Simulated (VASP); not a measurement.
# NaTbC (P4mm) in VASP: a series of runs, part 2 of 2

VASP 6.6.1. Earlier steps stand in the parts before.

## 3. Single point, PBE

This run uses another cell than the first one, of 25.30 Å³/atom.

The input, INCAR:

```
ALGO = Normal
EDIFF = 1E-6
ENCUT = 600
GGA = PE
GGA_COMPAT = False
ISIF = 2
ISMEAR = 0
LASPH = True
LCHARG = True
LELF = True
LMAXMIX = 6
LREAL = False
LVHAR = True
LWAVE = False
NBANDS = 17
NELM = 200
PREC = Accurate
SIGMA = 0.1
```

The input, KPOINTS:

```
k-points
0
Gamma
  14 14 8
```

The input, POSCAR:

```
NaTbC
1.0
    3.3313421655      0.0000000000      0.0000000000
    0.0000000000      3.3313421655      0.0000000000
    0.0000000000      0.0000000000      6.8387632702
Na Tb C
1 1 1
Direct
    0.0000000000      0.0000000000      0.2690117887
    0.0000000000      0.0000000000      0.8191579627
    0.5000000000      0.5000000000      0.9077759687
```

Potentials or basis: VASP PAW PBE potentials, release 64 (Na_pv, Tb_3, C), 4f in core.

The run is started by

```sh
> cat potpaw_PBE.64/Na_pv/POTCAR potpaw_PBE.64/Tb_3/POTCAR potpaw_PBE.64/C/POTCAR > POTCAR
> mpirun -np 1 vasp_std > vasp.out
```

Run time: 1.8 min. Hardware: 1 thread of AMD EPYC 9R45 (Zen 5), shared host; peak memory 0.41 GiB.

It converged, with:

```yaml
Free_energy: -13.4303 eV
Pressure: 0.2 GPa
Largest_force: 0.072 eV/Å
Band_gap_on_the_k_mesh: zero (bands 10 and 11 overlap by 1.17 eV)
```

Forces in eV/Å, atoms in the order of the input:
```
Na   0.000  0.000  0.011
Tb   0.000  0.000 -0.072
C    0.000  0.000  0.061
```

Stress tensor (GPa, compression positive):
```
0.30 0.00 0.00
0.00 0.30 0.00
0.00 0.00 0.13
```

Levels at points of the mesh, in eV from the Fermi level:
```tsv
k point	band 8	band 9	band 10	band 11	band 12	band 13
(0.00, 0.00, 0.00)	-2.55	-1.58	0.66	0.95	0.95	2.90
(0.50, 0.00, 0.00)	-3.07	-1.28	-1.07	0.68	1.10	3.24
(0.50, 0.50, 0.00)	-1.06	-1.06	-0.24	2.54	2.79	2.79
(0.00, 0.00, 0.50)	-2.85	-0.82	0.66	0.94	0.94	1.47
(0.50, 0.00, 0.50)	-3.03	-1.50	-1.07	1.27	1.81	2.48
(0.50, 0.50, 0.50)	-1.08	-1.08	-0.31	2.77	2.77	2.96
```

Caveat: spin-orbit coupling is left out, which moves the levels of the heavy elements; the 4f electrons are frozen in the core, so they carry no moment and show no levels.

## 4. Single point, PBE

This run uses another cell than the first one, of 25.30 Å³/atom.

The input, INCAR:

```
SYSTEM = NaTbC
PREC = Accurate
ENCUT = 600
EDIFF = 1E-6
ISMEAR = 0
SIGMA = 0.1
LREAL = .False.
LASPH = .True.
NELM = 200
ALGO = Normal
ISIF = 2
LWAVE = .False.
LCHARG = .False.
GGA = PE
NBANDS = 17
GGA_COMPAT = .False.
LMAXMIX = 6
```

The input, KPOINTS:

```
Automatic mesh
0
Gamma
  14 14 8
  0 0 0
```

POSCAR is that of step 3.

The run is started by

```sh
> cat potpaw_PBE.64/Na_pv/POTCAR potpaw_PBE.64/Tb_3/POTCAR potpaw_PBE.64/C/POTCAR > POTCAR
> mpirun -np 1 vasp_std > vasp.out
```

Wall time 1.8 min (1 thread of AMD EPYC 9R45 (Zen 5), shared host); peak memory 0.41 GiB.

The run converged. Its results:

```yaml
Free_energy: -13.4303 eV
Pressure: 0.2 GPa
Largest_force: 0.072 eV/Å
Band_gap_on_the_k_mesh: zero (bands 10 and 11 overlap by 1.17 eV)
```

Forces on the atoms (eV/Å):
```
Na   0.000  0.000  0.011
Tb   0.000  0.000 -0.072
C    0.000  0.000  0.061
```

Stress tensor (GPa, compression positive):
```
0.30 0.00 0.00
0.00 0.30 0.00
0.00 0.00 0.13
```

Levels at points of the mesh, in eV from the Fermi level:
| k point | band 8 | band 9 | band 10 | band 11 | band 12 | band 13 |
| --- | --- | --- | --- | --- | --- | --- |
| (0.00, 0.00, 0.00) | -2.55 | -1.58 | 0.66 | 0.95 | 0.95 | 2.90 |
| (0.50, 0.00, 0.00) | -3.07 | -1.28 | -1.07 | 0.68 | 1.10 | 3.24 |
| (0.50, 0.50, 0.00) | -1.06 | -1.06 | -0.24 | 2.54 | 2.79 | 2.79 |
| (0.00, 0.00, 0.50) | -2.85 | -0.82 | 0.66 | 0.94 | 0.94 | 1.47 |
| (0.50, 0.00, 0.50) | -3.03 | -1.50 | -1.07 | 1.27 | 1.81 | 2.48 |
| (0.50, 0.50, 0.50) | -1.08 | -1.08 | -0.31 | 2.77 | 2.77 | 2.96 |

Caveat: spin-orbit coupling is left out, which moves the levels of the heavy elements; the 4f electrons are frozen in the core, so they carry no moment and show no levels.

## 5. Relaxation of cell and atoms, PBE

This run uses another cell than the first one, of 24.79 Å³/atom.

The input, INCAR:

```
SYSTEM = NaTbC
ALGO     = Normal         ! electronic algorithm
EDIFF    = 1E-7           ! SCF threshold, eV
EDIFFG   = -0.01          ! ionic threshold
ENCUT    = 600            ! plane-wave cutoff, eV
GGA      = PE             ! functional
GGA_COMPAT= .FALSE.      
IBRION   = 2              ! ionic algorithm
ISIF     = 3              ! what is computed and relaxed
ISMEAR   = 0              ! smearing method
LASPH    = .TRUE.         ! aspherical terms in the spheres
LCHARG   = .FALSE.        ! write CHGCAR
LMAXMIX  = 6              ! l up to which the mixer works
LREAL    = .FALSE.        ! projectors in reciprocal space
LWAVE    = .FALSE.        ! write WAVECAR
NELM     = 200            ! most SCF steps
NELMIN   = 4            
NSW      = 100            ! ionic steps
PREC     = Accurate       ! precision mode
SIGMA    = 0.1            ! smearing width, eV
```

The input, KPOINTS:

```
k-points
0
G
  14 14 8
  0 0 0
```

The input, POSCAR:

```
NaTbC
1.0
    3.3089512306      0.0000000000      0.0000000000
    0.0000000000      3.3089512306      0.0000000000
    0.0000000000      0.0000000000      6.7932230213
Na Tb C
1 1 1
Direct
    0.0000000000      0.0000000000      0.2657713596
    0.0000000000      0.0000000000      0.8160086458
    0.5000000000      0.5000000000      0.9141657146
```

The run is started by

```sh
> cat potpaw_PBE.64/Na_pv/POTCAR potpaw_PBE.64/Tb_3/POTCAR potpaw_PBE.64/C/POTCAR > POTCAR
> mpirun -np 1 vasp_std > vasp.out
```

Wall time 13 min (1 thread of AMD EPYC 9R45 (Zen 5), shared host); peak memory 0.4 GiB.

It converged, with:

```yaml
Free_energy: -13.4305 eV
Relaxed_volume: 25.34 Å³/atom
Relaxed_cell: a = 3.334 Å, b = 3.334 Å, c = 6.839 Å, α = 90.00°, β = 90.00°, γ = 90.00°
Space_group_after_relaxing_to_0.1_Å: P4mm (No. 99)
Energy_gained_by_relaxing: 1.2 meV/atom
Ionic_steps: 15
Pressure_after_relaxing: 0.0 GPa
Band_gap_on_the_k_mesh: zero (bands 10 and 11 overlap by 1.17 eV)
```

Forces in eV/Å, atoms in the order of the input:
```
Na   0.000  0.000  0.003
Tb   0.000  0.000 -0.003
C    0.000  0.000  0.000
```

The path:
| step | energy change (eV) | largest force (eV/Å) | pressure (GPa) | volume (Å³) |
| --- | --- | --- | --- | --- |
| 1 | 0.0000 | 0.0799 | 0.39 | 74.38 |
| 2 | -0.0015 | 0.0992 | -0.05 | 75.03 |
| 3 | -0.0015 | 0.1014 | -0.10 | 75.11 |
| 4 | -0.0025 | 0.0568 | -0.01 | 75.24 |
| 5 | -0.0028 | 0.0366 | 0.08 | 75.37 |
| 6 | -0.0031 | 0.0295 | 0.06 | 75.58 |
| 7 | -0.0033 | 0.0206 | 0.04 | 75.86 |
| 8 | -0.0033 | 0.0190 | 0.04 | 75.91 |
| 9 | -0.0034 | 0.0212 | -0.08 | 76.07 |
| 10 | -0.0034 | 0.0197 | -0.05 | 76.05 |
| 11 | -0.0035 | 0.0145 | -0.04 | 76.03 |
| 12 | -0.0035 | 0.0125 | 0.01 | 75.99 |
| 13 | -0.0035 | 0.0326 | 0.09 | 75.90 |
| 14 | -0.0036 | 0.0193 | 0.03 | 75.96 |
| 15 | -0.0036 | 0.0030 | -0.03 | 76.02 |

Final structure:
```
CELL_PARAMETERS angstrom
3.33390 0.00000 0.00000
0.00000 3.33390 0.00000
0.00000 0.00000 6.83921
ATOMIC_POSITIONS crystal
Na 0.00000 0.00000 0.26843
Tb 0.00000 0.00000 0.81850
C 0.50000 0.50000 0.90902
```

Levels at points of the mesh, in eV from the Fermi level:
```csv
k point,band 8,band 9,band 10,band 11,band 12,band 13
"(0.00, 0.00, 0.00)",-2.55,-1.58,0.65,0.93,0.93,2.91
"(0.50, 0.00, 0.00)",-3.06,-1.25,-1.04,0.68,1.09,3.21
"(0.50, 0.50, 0.00)",-1.09,-1.09,-0.25,2.53,2.79,2.79
"(0.00, 0.00, 0.50)",-2.85,-0.83,0.65,0.93,0.93,1.48
"(0.50, 0.00, 0.50)",-3.02,-1.47,-1.04,1.27,1.82,2.48
"(0.50, 0.50, 0.50)",-1.11,-1.11,-0.32,2.78,2.78,2.94
```

Caveat: spin-orbit coupling is left out, which moves the levels of the heavy elements; the 4f electrons are frozen in the core, so they carry no moment and show no levels. Spin polarisation is off, so any magnetic state and its effect on volume and gap are missing.

## 6. Overview

| task | cell | k mesh | gap on the mesh (eV) | pressure (GPa) | relaxed volume (Å³/atom) | largest force (eV/Å) |
| --- | --- | --- | --- | --- | --- | --- |
| relaxation of cell and atoms | relaxed from a = 3.171, b = 3.171, c = 6.162 Å, 3 atoms, atomic positions A | 6 × 6 × 4 | none | -0.2 | 25.25 | 0.04 |
| single point | a = 3.331, b = 3.331, c = 6.839 Å, 3 atoms, atomic positions B | 14 × 14 × 8 | none | 0.2 | - | 0.07 |
| relaxation of cell and atoms | relaxed from a = 3.309, b = 3.309, c = 6.793 Å, 3 atoms, atomic positions C | 14 × 14 × 8 | none | 0.0 | 25.34 | - |

Alike in all rows: level PBE; potentials or basis VASP PAW PBE potentials, release 64 (Na_pv, Tb_3, C), 4f in core; no spin polarisation; cutoff (eV) 600; smearing gaussian 0.1 eV.

Caveats: spin-orbit coupling is left out, which moves the levels of the heavy elements; the 4f electrons are frozen in the core, so they carry no moment and show no levels; the volume moved by over 15 % at a fixed basis, so the end points are rough (at least some runs).

Absolute energies hang on the potentials; compare differences alone.
